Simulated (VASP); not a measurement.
Here is a VASP 6.6.1 calculation.

INCAR

```
  PREC = Accurate
  ENCUT = 520
  EDIFF = 1E-6
  ISMEAR = 1
  SIGMA = 0.1
  LREAL = False
  LASPH = True
  NELM = 60
  ALGO = Fast
  ISIF = 2
  LWAVE = False
  LCHARG = False
  GGA = PS
  IBRION = 2
  NSW = 40
  EDIFFG = -0.02
```

KPOINTS

```
regular mesh
0
Gamma
  11 11 11
```

File POSCAR:

```
TaBe
1.0
    0.0000000000      2.1670045700      2.1670045700
    2.1670045700      0.0000000000      2.1670045700
    2.1670045700      2.1670045700      0.0000000000
Ta Be
1 1
Direct
    0.5000000000      0.5000000000      0.5000000000
    0.0000000000      0.0000000000      0.0000000000
```

Potentials or basis: VASP PAW PBE potentials, release 64 (Ta_pv, Be).

Command:

```bash
$ cat potpaw_PBE.64/Ta_pv/POTCAR potpaw_PBE.64/Be/POTCAR > POTCAR
$ mpirun -np 1 vasp_std > vasp.out
```

**Question.** Predict the band gap on the k mesh.

**Answer.** None (metal or under the smearing width).

Final structure:
```
Ta Be
1.0
     0.00000    2.16700    2.16700
     2.16700    0.00000    2.16700
     2.16700    2.16700    0.00000
Ta Be
1 1
Direct
  0.50000 0.50000 0.50000
  0.00000 0.00000 0.00000
```

Caveat: the relaxation stopped at its first step, so nothing moved. Spin-orbit coupling is left out, which matters for the levels of Ta.

Cost: the PBEsol relaxation behind this (2 atoms in its input) took 4.9 s of wall time on one MPI rank of Intel Xeon 6975P-C (Granite Rapids). The host was shared with other jobs.
